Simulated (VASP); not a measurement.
These are revPBE GGA, VASP's PBE PAW potentials (set 64) (plane waves; VASP) values and carry that method's errors.

Input for VASP

KPOINTS:
```
Automatic mesh
0
Gamma
14 14 14
0 0 0
```

File POSCAR:
```
Cr
1.0
  2.8919010488   0.0000000000   0.0000000000
  0.0000000000   2.8919010488   0.0000000000
  0.0000000000   0.0000000000   2.8919010488
Cr
2
Cart
  0.0000000000   0.0000000000   0.0000000000
  1.4459505244   1.4459505244   1.4459505244
```

**INCAR**
```
! general
SYSTEM   =  Cr
PREC     =  Accurate
ENCUT    =  520
LREAL    =  .FALSE.   ! projection in real space or not
LASPH    =  .TRUE.

! electronic loop
EDIFF    =  1E-7
NELM     =  100
ALGO     =  Normal   ! blocked Davidson
LMAXMIX  =  4   ! l cut-off of mixed one-centre charges

! smearing
ISMEAR   =  -5   ! tetrahedra, Bloechl

! functional
GGA      =  RE

! spin
ISPIN    =  2   ! spin-polarised
MAGMOM   =  1.4 -1.4

! ions
ISIF     =  2   ! forces and stress, cell fixed

! output
LWAVE    =  .FALSE.
LCHARG   =  .TRUE.
LORBIT   =  11   ! lm-projected
NEDOS    =  601   ! DOS grid
```

POTCAR, in this order: Cr_pv (PBE.64 set). Program: vasp_std.

For a metal the tetrahedron method with Blöchl corrections gives inexact stress and forces.

**Question.** Estimate the energy per atom (σ→0), cell moment, band gap (on the k-mesh).

**Answer.** 
```json
{
  "energy per atom (σ→0)": "-9.132 eV/atom",
  "cell_moment": "0.00 μB",
  "band gap (on the k-mesh)": "none (metal, semimetal or under 0.01 eV)"
}
```

### OSZICAR
```
...
DAV:  11    -0.182634100269E+02   -0.36927E-02   -0.11509E-01  9832   0.186E+00    0.248E-01
DAV:  12    -0.182635810450E+02   -0.17102E-03   -0.45784E-03  9256   0.521E-01    0.845E-02
DAV:  13    -0.182635728480E+02    0.81970E-05   -0.13268E-04  9944   0.125E-01    0.454E-02
DAV:  14    -0.182635903112E+02   -0.17463E-04   -0.36611E-05  9488   0.472E-02    0.243E-02
DAV:  15    -0.182635761177E+02    0.14193E-04   -0.18718E-04  9896   0.841E-02    0.432E-03
DAV:  16    -0.182635715682E+02    0.45496E-05   -0.65805E-06  9808   0.159E-02    0.100E-03
DAV:  17    -0.182635715777E+02   -0.95597E-08   -0.97616E-08  4792   0.387E-03
   1 F= -.18263572E+02 E0= -.18263572E+02  d E =0.000000E+00  mag=     0.0000
```

The compound is Cr in the bcc, AFM order structure. It was relaxed first.
